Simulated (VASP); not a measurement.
Here is a VASP 6.6.1 calculation.

INCAR

```
SYSTEM = Mg2P2O7
ALGO     = Normal         ! electronic algorithm
EDIFF    = 1E-6           ! SCF threshold, eV
ENCUT    = 520            ! plane-wave cutoff, eV
GGA      = PE             ! functional
ISIF     = 2              ! what is computed and relaxed
ISMEAR   = 0              ! smearing method
LASPH    = .True.         ! aspherical terms in the spheres
LCHARG   = .False.        ! write CHGCAR
LREAL    = .False.        ! projectors in reciprocal space
LWAVE    = .False.        ! write WAVECAR
NBANDS   = 39             ! bands
NELM     = 100            ! most SCF steps
PREC     = Accurate       ! precision mode
SIGMA    = 0.1            ! smearing width, eV
```

Contents of KPOINTS:

```
k-points
0
Gamma
  3 3 1
  0 0 0
```

File POSCAR:

```
Mg2P2O7
1.0
   -4.7025160000      0.0000000000      0.0000000000
   -0.8759530000      5.3078160000      0.0000000000
    0.0000000000      0.0000000000    -19.5031651700
O Mg P
7 2 2
Direct
    0.9311180836      0.9965663844      0.6009566687
    0.6160438267      0.1272545996      0.5021286588
    0.2468306005      0.3017983291      0.6244187579
    0.0199977150      0.2328006472      0.3920893918
    0.6473801399      0.6758953212      0.5408717548
    0.0696856189      0.7431269283      0.4834211313
    0.5522674841      0.5762424696      0.3792230700
    0.4025539231      0.4360356501      0.5351887798
    0.3595872553      0.9311860095      0.4540814321
    0.8192220887      0.8931221429      0.5353751598
    0.8704619288      0.5139714715      0.3847135121
```

Potentials or basis: VASP PAW PBE potentials, release 64 (O, Mg, P).

Launch:

```bash
$ cat potpaw_PBE.64/O/POTCAR potpaw_PBE.64/Mg/POTCAR potpaw_PBE.64/P/POTCAR > POTCAR
$ mpirun -np 1 vasp_std > vasp.out
```

Problem. Estimate the band gap on the k mesh.

Solution. None (metal or under the smearing width).

Problem. Estimate the largest force.

Solution. 3.764 eV/Å.

Forces on the atoms (eV/Å):
```
O   -0.525 -0.544  0.512
O    0.189 -1.307  1.747
O    0.096  0.098  0.971
O    0.175  0.983 -0.647
O    0.841  0.851  0.270
O    0.110  1.240 -1.086
O    2.058  0.903 -0.936
Mg   0.971  0.265 -1.757
Mg   0.473  0.030  1.751
P   -1.299 -0.526 -1.635
P   -3.090 -1.991  0.810
```

Caveat: the k mesh is coarse (spacing up to 0.45 Å⁻¹), so the values aren't converged.

Run time: the PBE single point behind this (11 atoms in its input) took 2.9 min on one MPI rank of Intel Xeon 6975P-C (Granite Rapids). The host was shared with other jobs.
